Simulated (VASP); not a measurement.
Here is the system:

```
CELL_PARAMETERS angstrom
      0.00000     2.69851     2.69851
      2.69851     0.00000     2.69851
      2.69851     2.69851     0.00000
ATOMIC_POSITIONS crystal
  Si 0.25000 0.25000 0.25000
  Si 0.75000 0.75000 0.75000
  Ni 0.00000 0.00000 0.00000
```

Method: PBEsol GGA, VASP's PBE PAW potentials (set 64) (plane waves; VASP). Run with 480 eV cut-off, 14×14×14 Γ-centred mesh, first-order Methfessel-Paxton smearing of 0.10 eV, potentials Si Ni.

Each row applies one change to this cell, which was relaxed at other settings and keeps the small stress of the first row; at a fixed cut-off the stress holds a Pulay part, so it need not integrate to ΔE exactly. Stress is in GPa, positive when the cell is compressed.

| change | ΔE (meV/atom) | σxx | σyy | σzz | largest shear component, with its sign (GPa) | largest force (eV/Å) |
|---|---|---|---|---|---|---|
| none | 0.0 | -0.34 | -0.34 | -0.34 | 0.00 | 0.000 |
| atom 3 (Ni) moved by 0.020 Å along z | 0.7 | -0.31 | -0.31 | -0.33 | 0.00 | 0.200 |
| atom 3 (Ni) moved by -0.020 Å along z | 0.7 | -0.31 | -0.31 | -0.33 | 0.00 | 0.200 |
| atom 3 (Ni) moved by 0.040 Å along z | 2.7 | -0.20 | -0.20 | -0.29 | 0.00 | 0.400 |
| atom 3 (Ni) moved by -0.040 Å along z | 2.7 | -0.20 | -0.20 | -0.29 | 0.00 | 0.400 |
| atom 3 (Ni) moved by 0.070 Å along z | 8.2 | 0.10 | 0.10 | -0.19 | 0.00 | 0.700 |
| atom 3 (Ni) moved by -0.070 Å along z | 8.2 | 0.10 | 0.10 | -0.19 | 0.00 | 0.700 |
| atom 3 (Ni) moved by 0.100 Å along z | 16.7 | 0.55 | 0.55 | -0.04 | 0.00 | 0.998 |
| atom 3 (Ni) moved by -0.100 Å along z | 16.7 | 0.55 | 0.55 | -0.04 | 0.00 | 0.998 |
| atom 3 (Ni) moved by 0.140 Å along z | 32.6 | 1.38 | 1.38 | 0.22 | 0.00 | 1.396 |
| atom 3 (Ni) moved by -0.140 Å along z | 32.6 | 1.38 | 1.38 | 0.22 | 0.00 | 1.396 |
| atom 3 (Ni) moved by 0.180 Å along z | 53.9 | 2.50 | 2.50 | 0.57 | 0.00 | 1.796 |
| atom 3 (Ni) moved by -0.180 Å along z | 53.9 | 2.50 | 2.50 | 0.57 | 0.00 | 1.796 |

Failed runs are left out, and for metals the shear rows, which the mesh's noise covers.

The compound is NiSi2 in the fluorite structure. The run is not spin-polarised, so no magnetic state was tried.
